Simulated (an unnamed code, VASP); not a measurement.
# RhSe2 in two plane-wave programs

One calculation is typed for both programs; each brings its own data sets. How far apart do they land? The structure shown is the end of the unnamed-code relaxation below.

Main program and level: unnamed code; plane waves, with VASP 6.6.1 beside it; LDA.

### Step 1. The starting structure

The cell holds 3 atoms: 1 Rh and 2 Se. Its edges and angles: a = 3.511 Å, b = 3.511 Å, c = 29.947 Å, α = 90.0°, β = 90.0°, γ = 120.0°. Vacuum lies along c. The height across the vacuum is the one that the program set for its solve, not the one typed.

### Step 2. The unnamed code: relaxation, LDA

The unnamed code runs on its default PAW (the set named soft_2) files.

This run makes the geometry at which the two programs are then compared.

input.yaml reads:

```yaml
crystal:
  lattice:
    - [3.654, 0.0, 0.0]
    - [-1.827, 3.1644568254, 0.0]
    - [0.0, 0.0, 19.0734527815]
  atoms:
    - { symbol: Rh, position: [0.0, 0.0, 0.5] }
    - { symbol: Se, position: [0.3333333333, 0.6666666667, 0.5805688623] }
    - { symbol: Se, position: [0.6666666667, 0.3333333333, 0.4194311377] }
  periodic: [true, true, false]
kpoints:
  mp_grid: { grid: [6, 6, 1] }
hamiltonian:
  xc: lda
scf:
  occupations: { method: fermi_dirac, width: 0.02 }
relax:
  f_tol: 0.01
  max_steps: 80
  cell: {}
```

Command:

```sh
$ dft run input.yaml --threads 4 --pin off --max-ram 14745MiB --backend cpu --events-out ev --progress --plain --runs-dir out
```

Numbers of over 12 decimals in the logs are rounded to 6 here.

The program printed:

```text
Warning: crystal.periodic: the lattice vector that does not repeat stood 0.000° off the slab's normal, 19.073 Å along it as the deck builds it. The run solves the slab on a vector along the normal, 29.947 Å long, with every atom where it was (on the deck's vector they left 16.00 Å outside them, and the widest stretch free of ions among them is 1.54 Å). A fractional position that the run reports is one of the run's ce [...]
crystal.periodic: the lattice vector that does not repeat stood 0.000° off the slab's normal, 19.073 Å along it as the deck builds it. The run solves the slab on a vector along the normal, 29.947 Å long, with every atom where it was (on the deck's vector they left 16.00 Å outside them, and the widest stretch free of ions among them is 1.54 Å). A fractional position that the run reports is one of the run's cell, which [...]
Engine: dft, aarch64-unknown-linux-gnu
Pseudopotentials: kind: paw
Pseudopotential: Rh, paw, valence charge 17, recommended cutoff 420 eV (normal), Rh.paw
Pseudopotential: Se, paw, valence charge 16, recommended cutoff 420 eV (normal), Se.paw
Functional definition: SPW92
  exchange = slater_x
  correlation = pw_c
Crystal: 3 atoms, lattice volume = 346.274 Å³
Basis set: ecut = 420 eV, 6665 PW (Γ)
Bands: 30, of which v1, the nominal top of the filled ones, is band 25 counted from 1 (24 counted from 0)
Symmetry: 12 space group operations
Space group: P-3m1 (ITA 164), of the structure as read, at distance tolerance 7.0e-5 Å
k-points: 7 of 36
Non-local potential: Rh, projectors of the file, l = 0: 3, l = 1: 2, l = 2: 2, l = 3: 1
Non-local potential: Se, projectors of the file, l = 0: 2, l = 1: 2, l = 2: 3, l = 3: 1
PAW form: soft (Blöchl's): semilocal exchange-correlation on the pseudo side does not see the compensation charge
PAW frozen core: Rh, regenerated for the run's functional, and the local potential with it (the file was generated under x = pbe(κ = 0.804, μ = 0.219515), c = pbe(β = 0.066725))
PAW frozen core: Se, regenerated for the run's functional, and the local potential with it (the file was generated under x = pbe(κ = 0.804, μ = 0.219515), c = pbe(β = 0.066725))
PAW one-centre angular grid: Rh, 590 points (default); XC on 64 Gauss nodes
PAW one-centre angular grid: Se, 590 points (default); XC on 64 Gauss nodes
Initial density: superposition of atomic densities (neutral atoms: chi_scale 0, normalization atom), corrected by the library's trained network
Initial wavefunctions: pseudopotential atomic-orbital guess
Functional: x = slater, c = lda
SCF iter   1: F=—  HF=-17045.144485 eV  |F-HF|=—  |Δ(HF+E_count)|=         —  Δρ=3.07e-3  dr2=3.18e-2  ethr=1.77e-3  ⟨swp⟩=13.0  Hψ=1263  notcnv=0
preconditioner: auto → LDOS  [insulator: Δε(μ)=0.148 eV  Ē_g=8.321 eV  σ=0.020 eV  W_gap=0.81  n_scr=18 (ndim 8)  ℏωp=9.1 eV  f_vac=0.776  D(μ)=4.70/eV (n_scr^D=14)  ε∞_Penn≈2.2  β→1.0]
[...]
SCF iter   3: F=—  HF=-17045.838791 eV  |F-HF|=—  |Δ(HF+E_count)|=   2.29e-4  Δρ=1.96e-4  dr2=1.99e-4  ethr=4.49e-7  ⟨swp⟩=3.0  Hψ=516  notcnv=0
SCF iter   4: F=—  HF=-17045.838731 eV  |F-HF|=—  |Δ(HF+E_count)|=   6.02e-5  Δρ=8.56e-5  dr2=3.28e-5  ethr=4.05e-7  ⟨swp⟩=2.7  Hψ=387  notcnv=0
SCF iter   5: F=—  HF=-17045.838746 eV  |F-HF|=—  |Δ(HF+E_count)|=   1.55e-5  Δρ=4.69e-5  dr2=9.58e-6  ethr=6.70e-8  ⟨swp⟩=3.4  Hψ=486  notcnv=0
SCF iter   6: F=—  HF=-17045.838751 eV  |F-HF|=—  |Δ(HF+E_count)|=   4.33e-6  Δρ=1.12e-5  dr2=1.04e-6  ethr=1.96e-8  ⟨swp⟩=3.4  Hψ=428  notcnv=0
SCF iter   7: F=-17045.838751 eV  HF=-17045.838751 eV  |F-HF|=1.00e-7  |Δ(HF+E_count)|=   6.97e-7  Δρ=5.03e-6  dr2=1.35e-7  ethr=6.12e-10  ⟨swp⟩=7.6  Hψ=962  notcnv=0
SCF 3 converged in 7 iterations: F = -17045.838751 eV  dr2 = 1.35e-7
relax step   3: F+E_penalty+E_count = -17045.83875140 eV  Δ(F+E_penalty+E_count) = -4.525e-2 eV  max|allowed force component| = 2.707e-1 eV/Å  Δτ_max = 0.0183 Å  P = +0.405 N/m  Ω = 325.147 Å³  energy of the carried Pulay correction = +1.006e-3 eV  fix = [c, alpha, beta]  reactions: c +0.000 N/m  (7 SCF iters, dr2 threshold 3.00e-7 eV, accepted)
[...]
relax step   4: F+E_penalty+E_count = -17045.84763462 eV  Δ(F+E_penalty+E_count) = -8.883e-3 eV  max|allowed force component| = 4.109e-2 eV/Å  Δτ_max = 0.0308 Å  P = -0.119 N/m  Ω = 322.194 Å³  energy of the carried Pulay correction = +1.152e-3 eV  fix = [c, alpha, beta]  reactions: c -0.000 N/m  (6 SCF iters, dr2 threshold 3.00e-7 eV, accepted)
[...]
relax step   5: F+E_penalty+E_count = -17045.84861467 eV  Δ(F+E_penalty+E_count) = -9.801e-4 eV  max|allowed force component| = 1.810e-3 eV/Å  Δτ_max = 0.0132 Å  P = -0.009 N/m  Ω = 319.659 Å³  energy of the carried Pulay correction = +1.278e-3 eV  fix = [c, alpha, beta]  reactions: c -0.000 N/m  (6 SCF iters, dr2 threshold 1.06e-7 eV, accepted)
[...]
relax step   6: F+E_penalty+E_count = -17045.84731696 eV  Δ(F+E_penalty+E_count) = +1.298e-3 eV  max|allowed force component| = 1.428e-3 eV/Å  Δτ_max = 0.0000 Å  P = -0.009 N/m  Ω = 319.659 Å³  fix = [c, alpha, beta]  reactions: c -0.000 N/m  stress off target by 9.49e-3 N/m on what of the cell is left free  SCF on the basis re-selected at this cell (its energy is not comparable with the rows above)  (8 SCF iters)
basis re-selected at this cell: Δ(F+E_penalty+E_count) = +1.298e-3 eV, ΔP = -0.001 N/m vs the last step (what re-selecting the basis moved, of the pressure what is left beyond the Pulay correction that the steps carried, after the strain that the cell walked since its last selection, with what the two solves' SCF thresholds leave and, on support functions, any second-order correction that the steps lacked; it is no measure of the basis error at this ecutwfc). The dense FFT grid was sized anew with the basis: this SCF ran on 24×24×216 points, the steps before it on 25×25×216, so part of this shift can come from that change (see relax.cell in the input reference). [rest of the remark cut]
SCF converged after 8 iterations
Free energy (F): -17045.847317 eV
Harris-Foulkes:  -17045.847317 eV  (|F-HF|=3.64e-12)
Internal energy: -17045.841387 eV  (E = F + TS)
E sigma→0 (E₀):  -17045.844352 eV
Entropy (-TS):   -0.005930 eV (-1.977 meV/atom)
Fermi energy:    -5.588723 eV
--- Per-component energies (eV) ---
  E_band       = -1767.606320
  E_kinetic    = 813.914925
  E_local      = -130875.515765  (includes V_loc(G=0)·N_el)
  E_nonlocal   = -814.668108
  E_hartree    = 64717.401810
  E_xc         = -427.711152
  E_vxc        = -475.063606  (∫ρ·V_xc dr)
  E_paw        = -7120.102614  (= ΣΔE_a)
  E_vpaw       = 148.924108  (= ΣTr[D̂ρ^β])
  E_aug_tail   = -0.000462  (compensation charges beyond the density's cutoff)
  E_ewald      = 56655.782772
  E_core_change = 5.057207  (= ΣΔE_core)
  E_smearing   = -0.005930  (= −TS)
  E_closure    = -0.000000  (closes the sum)
  Σ components = -17045.847317   (vs F -17045.847317, Δ=0.00e0)
--- Forces (eV/Å), atoms counted from 1 ---
  atom   1  Rh     0.00000000     0.00000000     0.00000000
  atom   2  Se     0.00000000    -0.00000000    -0.00142817
  atom   3  Se    -0.00000000     0.00000000     0.00142817
  max |Σ_I F_I| component: 4.63e-18 eV/Å
--- 2D stress c σ (N/m, compression-positive) ---
       -0.009494      -0.000000      -0.000000
       -0.000000      -0.009494       0.000000
       -0.000000       0.000000      -0.000000
  P = ½ c Tr σ = -0.0095 N/m
--- Relaxed structure (5 steps of the walk, 5 accepted, 1 SCFs on fresh bases) ---
  F+E_penalty+E_count = -17045.84731696 eV   max|allowed force component| = 1.428e-3 eV/Å   (the final SCF, on the basis selected at the relaxed cell)
  cell:  # Å, volume = 319.6589 Å³
    - [3.510768, 0, 0]
    - [-1.755384, 3.040414, 0]
    - [0, 0, 29.946906]
  atoms:
    - { symbol: Rh, position: [0, 0, 0.318454] }
    - { symbol: Se, position: [0.333333, 0.666667, 0.364124] }
    - { symbol: Se, position: [0.666667, 0.333333, 0.272785] }
```

The job ended after 8.2 s (4 threads of Arm Neoverse V1, shared host; peak memory 0.61 GiB).

The column dr2 measures how far the density is from self-consistency, as an energy; F and HF (Harris–Foulkes) agree once it is small.

### Step 3. VASP: single point, LDA

The same cell, functional (in two slightly different forms), mesh and smearing now go to VASP, with its own data sets.

Lines of VASP's logs that name or quote its potential files are left out.

INCAR reads:

```
SYSTEM = RhSe2
ALGO     = Normal         ! electronic algorithm
DIPOL    = 0.5 0.5 0.318
EDIFF    = 1E-6           ! SCF threshold, eV
ENCUT    = 520            ! plane-wave cutoff, eV
GGA      = CA             ! functional
IDIPOL   = 3            
ISIF     = 2              ! what is computed and relaxed
ISMEAR   = -1             ! smearing method
LASPH    = .TRUE.         ! aspherical terms in the spheres
LCHARG   = .FALSE.        ! write CHGCAR
LDIPOL   = .TRUE.       
LREAL    = .FALSE.        ! projectors in reciprocal space
LWAVE    = .FALSE.        ! write WAVECAR
NBANDS   = 20             ! bands
NELM     = 80             ! most SCF steps
PREC     = Accurate       ! precision mode
SIGMA    = 0.02           ! smearing width, eV
```

POSCAR reads:

```
RhSe2
1.0
    3.5107675821      0.0000000000      0.0000000000
   -1.7553837910      3.0404139129      0.0000000000
    0.0000000000      0.0000000000     29.9469055630
Rh Se
1 2
Direct
    0.0000000000      0.0000000000      0.3184544851
    0.3333333333      0.6666666667      0.3641237189
    0.6666666667      0.3333333333      0.2727852513
```

KPOINTS reads:

```
k-points
0
G
  6 6 1
  0 0 0
```

PAW data sets: Rh_pv and Se (LDA family, release 64).

Command:

```sh
$ mpirun -np 1 vasp_std > vasp.out
```

The program printed:

```text
[banner, memory and clock lines left out]
POSCAR found type information on POSCAR RhSe
 POSCAR found :  2 types and       3 ions
 LDA part: xc-table for (Slater(with rela. corr.)+CA(PZ))
 , standard interpolation
 POSCAR, INCAR and KPOINTS ok, starting setup
 FFT: planning ... GRIDC
 FFT: planning ... GRID_SOFT
 FFT: planning ... GRID
 WAVECAR not read
 entering main loop
N       E                     dE             d eps       ncg     rms          rms(c)
DAV:   1     0.165712586316E+03    0.16571E+03   -0.12173E+04   368   0.975E+02
DAV:   2    -0.397281876920E+01   -0.16969E+03   -0.16552E+03   404   0.208E+02
DAV:   3    -0.178839611652E+02   -0.13911E+02   -0.13732E+02   344   0.575E+01
DAV:   4    -0.181597642331E+02   -0.27580E+00   -0.27388E+00   368   0.903E+00
DAV:   5    -0.181640972393E+02   -0.43330E-02   -0.43328E-02   376   0.113E+00    0.129E+01
DAV:   6    -0.179764694430E+02    0.18763E+00   -0.46352E+00   328   0.161E+01    0.633E+00
DAV:   7    -0.180180880200E+02   -0.41619E-01   -0.49000E+00   308   0.180E+01    0.561E+00
DAV:   8    -0.176886427348E+02    0.32945E+00   -0.16506E+00   308   0.982E+00    0.405E-01
DAV:   9    -0.176898355783E+02   -0.11928E-02   -0.29006E-02   320   0.118E+00    0.192E-01
DAV:  10    -0.176898351749E+02    0.40336E-06   -0.32083E-03   340   0.385E-01    0.102E-01
DAV:  11    -0.176898727339E+02   -0.37559E-04   -0.86264E-04   316   0.238E-01    0.384E-02
DAV:  12    -0.176899912687E+02   -0.11853E-03   -0.63689E-05   308   0.419E-02    0.187E-02
DAV:  13    -0.176901450250E+02   -0.15376E-03   -0.31869E-05   312   0.211E-02    0.104E-02
DAV:  14    -0.176903310991E+02   -0.18607E-03   -0.26893E-05   292   0.233E-02    0.545E-03
DAV:  15    -0.176905087126E+02   -0.17761E-03   -0.36852E-05   304   0.170E-02    0.634E-03
DAV:  16    -0.176905615942E+02   -0.52882E-04   -0.26212E-06   268   0.494E-03    0.164E-03
DAV:  17    -0.176905890465E+02   -0.27452E-04   -0.80531E-07   256   0.275E-03    0.240E-03
DAV:  18    -0.176905993223E+02   -0.10276E-04   -0.28579E-07   252   0.137E-03    0.755E-04
DAV:  19    -0.176906037861E+02   -0.44638E-05   -0.11053E-07   224   0.121E-03    0.395E-04
DAV:  20    -0.176906061866E+02   -0.24005E-05   -0.37896E-08   196   0.750E-04    0.260E-04
DAV:  21    -0.176906069964E+02   -0.80983E-06   -0.19871E-08   196   0.501E-04
   1 F= -.17690607E+02 E0= -.17687639E+02  d E =-.593547E-02
```

[end of part 1 of 2]

[Lines on the potential files, build, host, timing and source positions are cut from VASP's logs without a mark.]

[Logs are printed without paths, hosts, clocks, repeated set-up lines and the standing remarks that a program may print on its own settings, such as how far it seeks lower states.]

[Hosts, paths, dates, database ids (printed as entryN), source tags and the programs' standing remarks are cut or masked in the printed files.]

[VASP runs that did not converge can be left out without a line of their own.]
